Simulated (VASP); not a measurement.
Method: HSE06 screened hybrid, VASP's PBE PAW potentials (set 64) (plane waves; VASP).

The input files of a VASP run:

POSCAR:
```
Hf32FO63
1.0
 10.2706259136   0.0000000000  -0.0142666466
  0.0000000000  10.3806340934   0.0000000000
 -1.7810476476   0.0000000000  10.4743597843
Hf O F
32 63 1
direct
  0.1389368776   0.2274583553   0.3541314719
  0.3608573987   0.2708189780   0.1471471688
  0.3576454469   0.4830878033   0.3895959900
  0.1377086876   0.0212723268   0.1039693196
  0.1355900540   0.2289607531   0.8553252617
  0.3552255185   0.2615270632   0.6521320631
  0.3617570295   0.4784593328   0.8976182946
  0.1359650096   0.0194974239   0.6025507999
  0.1362412804   0.7292993691   0.3530075102
  0.3615332141   0.7719670773   0.1455885442
  0.3620578883   0.9769240220   0.3966820080
  0.1363653313   0.5218810013   0.1017854511
  0.1388117057   0.7288498997   0.8532546290
  0.3622226434   0.7702676431   0.6468045654
  0.3624259154   0.9774888841   0.8975660086
  0.1384564979   0.5214199389   0.6042467525
  0.6371284933   0.2287928968   0.3538635480
  0.8615468705   0.2705247114   0.1465962327
  0.8632080736   0.4770242535   0.3955347032
  0.6379420104   0.0223531961   0.1036606719
  0.6381698244   0.2294131173   0.8533915598
  0.8616818414   0.2705806677   0.6462853438
  0.8617143308   0.4783970028   0.8975001602
  0.6378573187   0.0213999481   0.6031515825
  0.6372626271   0.7277848546   0.3533742111
  0.8606602888   0.7714853337   0.1461395001
  0.8598569989   0.9785679131   0.3951157439
  0.6380892036   0.5209877533   0.1042744092
  0.6379342645   0.7280798478   0.8544742240
  0.8635483200   0.7739985741   0.6473134057
  0.8608934386   0.9784612123   0.8968405559
  0.6500117716   0.5271386326   0.6055688924
  0.2348341340   0.3701350835   0.4925875809
  0.2751745093   0.1287565573   0.0106097379
  0.2758119332   0.1210760687   0.2614912441
  0.2233583958   0.3800104509   0.2396295269
  0.0347422760   0.1659494466   0.1737784426
  0.4647339134   0.3353266661   0.3305901539
  0.4656467220   0.4144688699   0.0775064888
  0.0334045881   0.0839333351   0.4223089000
  0.2235503172   0.3711590843   0.9901809548
  0.2742551370   0.1257333095   0.5111735480
  0.2756631960   0.1217716043   0.7605272374
  0.2225376691   0.3778848253   0.7403229159
  0.0343317607   0.1653203648   0.6734053779
  0.4657210931   0.3367359397   0.8233458396
  0.0330087569   0.0844383828   0.9237616096
  0.2239296873   0.8690837922   0.4901116301
  0.2752535722   0.6290260389   0.0098994435
  0.2749053611   0.6213333427   0.2588807245
  0.2241924541   0.8783031836   0.2396009741
  0.0333638761   0.6659399021   0.1726925698
  0.4653125203   0.8329854127   0.3269551178
  0.4663704725   0.9152421755   0.0765792820
  0.0359661073   0.5826177624   0.4228590297
  0.2243628464   0.8713954588   0.9897184799
  0.2782071795   0.6261398137   0.5101454685
  0.2759886774   0.6204217972   0.7601578529
  0.2250051059   0.8789779107   0.7397905154
  0.0351438137   0.6664251846   0.6722466733
  0.4661751871   0.8337353820   0.8268951026
  0.4661030025   0.9146297162   0.5775768693
  0.0335364130   0.5844381752   0.9220444592
  0.7234885558   0.3726353564   0.4905273174
  0.7752936797   0.1287537727   0.0101933164
  0.7750221147   0.1213343514   0.2600106183
  0.7248920979   0.3780104693   0.2402933236
  0.5331972586   0.1658868408   0.1740457990
  0.9675088799   0.3341432718   0.3273048455
  0.9651277753   0.4154339963   0.0768626488
  0.5336198260   0.0836007306   0.4228663755
  0.7235372552   0.3708870748   0.9896970604
  0.7751217033   0.1292832851   0.5098718095
  0.7740338321   0.1220087220   0.7600098575
  0.7237009548   0.3808326477   0.7390938782
  0.5327190691   0.1683989681   0.6706361589
  0.9640710670   0.3334620099   0.8274576831
  0.9662912181   0.4150506262   0.5769570354
  0.5330774688   0.0859970614   0.9225885813
  0.7235025568   0.8712215644   0.4896673953
  0.7751917864   0.6284822217   0.0102414957
  0.7753177617   0.6206985677   0.2610023015
  0.7229269490   0.8785517399   0.2396013467
  0.5328503102   0.6638168253   0.1746516558
  0.9647725692   0.8339210849   0.3272138032
  0.9650957741   0.9156692927   0.0772451624
  0.5343896635   0.5823775682   0.4272732800
  0.7233837942   0.8711959545   0.9897925681
  0.7783376772   0.6298812729   0.5110993266
  0.7781397888   0.6227762150   0.7602514100
  0.7241753772   0.8789282854   0.7398715787
  0.5341644523   0.6609185579   0.6741801328
  0.9669614927   0.8357136870   0.8266622922
  0.9647981444   0.9164295589   0.5758535277
  0.5335543337   0.5847106510   0.9245918937
  0.4708069586   0.4144909438   0.5809441866
```

**INCAR**
```
# general
SYSTEM    =  Hf32FO63
PREC      =  Normal
ENCUT     =  400   # plane-wave cut-off (eV)
LREAL     =  Auto   # projection in real space or not
LASPH     =  .True.
ISYM      =  0
NELECT    =  512.0

# electronic loop
EDIFF     =  1E-5   # SCF stop (eV)
NELM      =  50   # most electronic steps
NELMIN    =  4
ALGO      =  Normal   # blocked Davidson
LMAXMIX   =  6

# smearing
ISMEAR    =  0
SIGMA     =  0.05   # width (eV)

# functional
GGA       =  PE
LHFCALC   =  .True.
AEXX      =  0.25
HFSCREEN  =  0.2
PRECFOCK  =  Fast

# ions
ISIF      =  0

# output
LWAVE     =  .False.
LCHARG    =  .False.
```

File KPOINTS:
```
Automatic mesh
0
Gamma
1 1 1
0 0 0
```

POTCAR, in this order: Hf O F (PBE.64 set). Program: vasp_gam. Read from the step before: WAVECAR.

The run wrote:

### OUTCAR
```
 ion  position               nearest neighbor table
   1  0.139  0.227  0.354-  40 2.05  69 2.06  37 2.13  35 2.15  33 2.20  42 2.25  36 2.26  18 3.32
                             4 3.41   8 3.41  11 3.45   2 3.45   3 3.46   6 3.56
   2  0.361  0.271  0.147-  39 2.05  68 2.06  34 2.15  38 2.16  36 2.17  35 2.24  41 2.25  17 3.31
                             3 3.39   7 3.42   4 3.44   1 3.45  12 3.46   5 3.57
   3  0.358  0.483  0.390-  38 2.05  87 2.07  50 2.08  33 2.15  36 2.20  57 2.21  96 2.28   2 3.39
                             9 3.40   1 3.46  32 3.49  16 3.49  12 3.51   6 3.62
   4  0.138  0.021  0.104-  37 2.05  86 2.06  47 2.13  51 2.15  34 2.17  56 2.25  35 2.25  31 3.32
                             5 3.41   1 3.41   2 3.44  10 3.44  15 3.47  11 3.57
   5  0.136  0.229  0.855-  47 2.04  77 2.05  45 2.14  41 2.15  43 2.19  44 2.25  34 2.25  22 3.30
                             6 3.39   4 3.41   8 3.46   7 3.46  15 3.48   2 3.57
   6  0.355  0.262  0.652-  76 2.04  43 2.10  42 2.12  46 2.12  44 2.15  96 2.19  33 2.23  21 3.32
                             8 3.36   5 3.39   7 3.44  16 3.48   1 3.56   3 3.62
   7  0.362  0.478  0.898-  46 2.05  95 2.06  39 2.13  58 2.16  41 2.17  49 2.24  44 2.26  28 3.31
                             2 3.42   6 3.44  13 3.44   5 3.46  12 3.46  16 3.57
   8  0.136  0.019  0.603-  94 2.04  45 2.05  40 2.13  59 2.15  42 2.15  48 2.25  43 2.28  27 3.31
                             6 3.36   1 3.41   5 3.46  14 3.46  11 3.48  15 3.60  30 3.87
   9  0.136  0.729  0.353-  55 2.05  85 2.05  52 2.13  48 2.14  50 2.18  51 2.24  57 2.29  26 3.31
                             3 3.40  12 3.43  16 3.43  11 3.44  10 3.48  14 3.59
  10  0.362  0.772  0.146-  54 2.04  84 2.07  53 2.13  49 2.15  51 2.16  56 2.24  50 2.25  25 3.32
                            15 3.39  11 3.41   4 3.44  12 3.46   9 3.48  13 3.56
  11  0.362  0.977  0.397-  53 2.04  71 2.06  62 2.14  35 2.16  48 2.17  51 2.24  42 2.25  24 3.31
                            10 3.41  14 3.42   9 3.44   1 3.45   8 3.48   4 3.57
  12  0.136  0.522  0.102-  52 2.05  70 2.06  63 2.12  36 2.16  49 2.17  41 2.24  50 2.25  23 3.29
                            13 3.41   9 3.43  10 3.46   7 3.46   2 3.46   3 3.51
...
```

### OSZICAR
```
       N       E                     dE             d eps       ncg     rms          rms(c)
DAV:   1    -0.117409206664E+04   -0.11741E+04   -0.41768E+01   672   0.114E+01    0.268E+01
DAV:   2    -0.117404183168E+04    0.50235E-01   -0.17457E+00   828   0.209E+00    0.217E+01
DAV:   3    -0.117392055866E+04    0.12127E+00   -0.43293E-01   680   0.941E-01    0.143E+01
DAV:   4    -0.117389650229E+04    0.24056E-01   -0.47723E-02   688   0.383E-01    0.892E+00
DAV:   5    -0.117388772203E+04    0.87803E-02   -0.12381E-02   696   0.219E-01    0.545E+00
DAV:   6    -0.117388597544E+04    0.17466E-02   -0.31564E-03   680   0.110E-01    0.334E+00
DAV:   7    -0.117388561303E+04    0.36241E-03   -0.78600E-04   784   0.482E-02    0.206E+00
DAV:   8    -0.117388561600E+04   -0.29723E-05   -0.24782E-04   720   0.302E-02    0.127E+00
DAV:   9    -0.117388567251E+04   -0.56513E-04   -0.48345E-05   656   0.142E-02    0.773E-01
DAV:  10    -0.117388571886E+04   -0.46353E-04   -0.13865E-05   416   0.855E-03    0.467E-01
DAV:  11    -0.117388575104E+04   -0.32179E-04   -0.73705E-06   368   0.539E-03    0.284E-01
DAV:  12    -0.117388577134E+04   -0.20297E-04   -0.21501E-06   376   0.277E-03    0.174E-01
DAV:  13    -0.117388578388E+04   -0.12539E-04   -0.11127E-06   368   0.212E-03    0.106E-01
DAV:  14    -0.117388579146E+04   -0.75858E-05   -0.47222E-07   368   0.133E-03
   1 F= -.11738858E+04 E0= -.11738858E+04  d E =-.687855E-11
```

**OUTCAR**
```
------------------------ aborting loop because EDIFF is reached ----------------------------------------
  volume of cell :     1116.47
      direct lattice vectors                 reciprocal lattice vectors
    10.270625914  0.000000000 -0.014266647     0.097388052  0.000000000  0.016559748
     0.000000000 10.380634093  0.000000000     0.000000000  0.096333229  0.000000000
    -1.781047648  0.000000000 10.474359784     0.000132648  0.000000000  0.095493784
 POSITION                                       TOTAL-FORCE (eV/Angst)
 -----------------------------------------------------------------------------------
      0.79624      2.36116      3.70732        -0.214197     -0.059187     -0.133135
      3.44416      2.81127      1.53612         0.172873      0.014598      0.072087
      2.97935      5.01476      4.07567         0.107019     -0.005791     -0.047448
      1.22918      0.22082      1.08705        -0.194671      0.015795     -0.106838
     -0.13078      2.37676      8.95705        -0.211007     -0.018312     -0.074637
      2.48691      2.71482      6.82560         0.105838     -0.080456      0.151873
      2.11677      4.96671      9.39682         0.185496     -0.014855      0.109605
      0.32327      0.20240      6.30939        -0.230951      0.007574     -0.114709
      0.77056      7.57059      3.69558        -0.213826     -0.012174     -0.122084
      3.45387      8.01351      1.51979         0.188030      0.032215      0.101249
      3.01205     10.14109      4.14982         0.197061     -0.043488      0.095559
      1.21927      5.41746      1.06419        -0.205652      0.005280     -0.102956
     -0.09400      7.56592      8.93532        -0.195719     -0.035917     -0.086270
      2.56826      7.99587      6.76970         0.164950      0.053532      0.109682
      2.12373     10.14695      9.39626         0.184215     -0.035492      0.109040
      0.34584      5.41267      6.32712        -0.220968      0.052934     -0.083399
      5.91346      2.37502      3.69740        -0.170668     -0.039576     -0.100531
      8.58753      2.80822      1.52321         0.199188      0.029134      0.090026
      8.16122      4.95181      4.13066         0.204106     -0.041047      0.080902
      6.36744      0.23204      1.07668        -0.190527      0.005765     -0.096982
      5.03447      2.38145      8.92963        -0.181825     -0.023285     -0.071263
      7.69895      2.80880      6.75713         0.204751      0.016591      0.098445
      7.25185      4.96606      9.38845         0.214910     -0.029284      0.114886
      5.47695      0.22215      6.30853        -0.186043      0.018719     -0.110478
      5.91571      7.55487      3.69228        -0.179751      0.009312     -0.125719
      8.57924      8.00851      1.51844         0.193961      0.035164      0.095764
      8.12755     10.15816      4.12632         0.220381     -0.024908      0.097248
      6.36786      5.40818      1.08310        -0.167632      0.025178     -0.107724
      5.03012      7.55793      8.94097        -0.199866     -0.012098     -0.063276
      7.71629      8.03460      6.76787         0.216589      0.034264      0.086569
      7.24460     10.15705      9.38155         0.197675     -0.022311      0.109067
      5.59748      5.47203      6.33367        -0.063806      0.106891     -0.063762
      1.53457      3.84224      5.15619         0.137590     -0.007816      0.023234
      2.80732      1.33657      0.10720        -0.135605      0.017688      0.008647
      2.36703      1.25685      2.73502        -0.133482     -0.000227     -0.000327
      1.86724      3.94475      2.50678         0.159416      0.030685      0.018951
      0.04732      1.72266      1.81972         0.049532      0.010930      0.073889
      4.18431      3.48090      3.45609        -0.050689      0.004902     -0.066544
      4.64444      4.30245      0.80519        -0.052397      0.019578     -0.076717
     -0.40907      0.87128      4.42294         0.054902     -0.016738      0.081596
      0.53244      3.85287     10.36832         0.138478     -0.011861     -0.001206
      1.90635      1.30519      5.35030        -0.128308      0.026179      0.038013
      1.47670      1.26407      7.96210        -0.084638      0.047826     -0.044701
      0.96705      3.92268      7.75123         0.155537     -0.016807     -0.002152
     -0.84676      1.71613      7.05300         0.040743      0.023006      0.071356
      3.31683      3.49553      8.61738        -0.064592     -0.047498     -0.095287
     -1.30624      0.87652      9.67534         0.051431     -0.007738      0.072639
      1.42699      9.02164      5.13041         0.133795     -0.018630     -0.002361
      2.80940      6.52969      0.09976        -0.129350      0.012681     -0.004720
      2.36237      6.44983      2.70769        -0.105001     -0.052712      0.041911
      1.87586      9.11734      2.50647         0.131910      0.014382      0.003393
      0.03509      6.91288      1.80837         0.050338      0.018380      0.079380
      4.19673      8.64692      3.41801        -0.040213     -0.013426     -0.068534
      4.65353      9.50079      0.79547        -0.058472      0.024131     -0.081662
     -0.38374      6.04794      4.42866         0.055552     -0.007988      0.075348
      0.54161      9.04564     10.36347         0.144371     -0.013511      0.002390
      1.94877      6.49973      5.33948        -0.122901     -0.019875     -0.004864
      1.48070      6.44037      7.95823        -0.128013     -0.012469     -0.009702
      0.99334      9.12435      7.74562         0.127859      0.007272      0.000380
     -0.83635      6.91792      7.04085         0.058061      0.009303      0.077359
      3.31517      8.65470      8.65455        -0.039345     -0.024587     -0.084135
      3.75848      9.49444      6.04310        -0.044844      0.026250     -0.080474
     -1.29777      6.06684      9.65735         0.044672     -0.029478      0.089897
      6.55703      3.86819      5.12764         0.132154      0.004390      0.017794
      7.94460      1.33655      0.09571        -0.136923      0.014859      0.001609
      7.49687      1.25953      2.71239        -0.136049     -0.018667     -0.003413
      7.01712      3.92399      2.50658         0.129197      0.008634      0.006702
      5.16629      1.72201      1.81541         0.036831      0.030745      0.084243
      9.35398      3.46862      3.41451        -0.058083     -0.011788     -0.058967
      9.77557      4.31247      0.79132        -0.042290      0.032968     -0.087644
      4.72746      0.86783      4.42164         0.045355     -0.012288      0.083733
      5.66848      3.85004     10.35612         0.130018     -0.016058     -0.012271
      7.05288      1.34204      5.32952        -0.140580      0.017539      0.000745
      6.59620      1.26653      7.94957        -0.135486     -0.001261     -0.011736
      6.11650      3.95328      7.73121         0.130800      0.043024     -0.025366
      4.27692      1.74809      7.01688        -0.001595      0.021696      0.083741
      8.42787      3.46155      8.65334        -0.036104     -0.013395     -0.074445
      8.89683      4.30849      6.02947        -0.045033      0.022733     -0.078881
      3.83187      0.89270      9.65592         0.049127     -0.020433      0.070793
      6.55870      9.04383      5.11863         0.131307     -0.005602      0.004185
      7.94346      6.52404      0.09621        -0.133082      0.012882     -0.004794
      7.49814      6.44324      2.72277        -0.139322     -0.019499      0.001549
      6.99817      9.11992      2.49936         0.143177      0.012591      0.005257
      5.16164      6.89084      1.82176         0.054412      0.028929      0.086731
      9.32603      8.65663      3.41359        -0.039172     -0.025405     -0.077367
      9.77456      9.50523      0.79532        -0.054065      0.018083     -0.077338
      4.72752      6.04545      4.46779         0.030738     -0.029452      0.088191
      5.66674      9.04357     10.35712         0.138590     -0.015863     -0.003245
      7.08372      6.53857      5.34233        -0.195965     -0.019290      0.039584
      6.63794      6.46481      7.95205        -0.168095     -0.033321     -0.050082
      6.11999      9.12383      7.73935         0.139633      0.016470     -0.003928
      4.28546      6.86075      7.05398         0.079484      0.016827      0.061408
      8.45897      8.67524      8.64496        -0.059293     -0.028086     -0.085691
      8.88346      9.51312      6.01793        -0.036906      0.009822     -0.057037
      3.83319      6.06967      9.67690         0.049131     -0.023762      0.076637
      3.80079      4.30268      6.07830        -0.008183      0.025378     -0.046480
 -----------------------------------------------------------------------------------
    total drift:                                0.090518     -0.207326      0.032566
  FREE ENERGIE OF THE ION-ELECTRON SYSTEM (eV)
  ---------------------------------------------------
  free  energy   TOTEN  =     -1173.8857914637 eV

...
```
(Selected blocks of OUTCAR.)

The cell is charged, with a uniform compensating background. The supercell is sampled at Γ alone, which is coarse: total energies, pressure and levels can be off, energies of defects by several tenths of an eV.

The cell is a supercell of monoclinic HfO2 (P2_1/c), the stable phase at ambient conditions, with one defect: F on an O site, charge +1. The cell's shape comes from a PBE relaxation. The run is not spin-polarised, so no state with unpaired spins was tried.
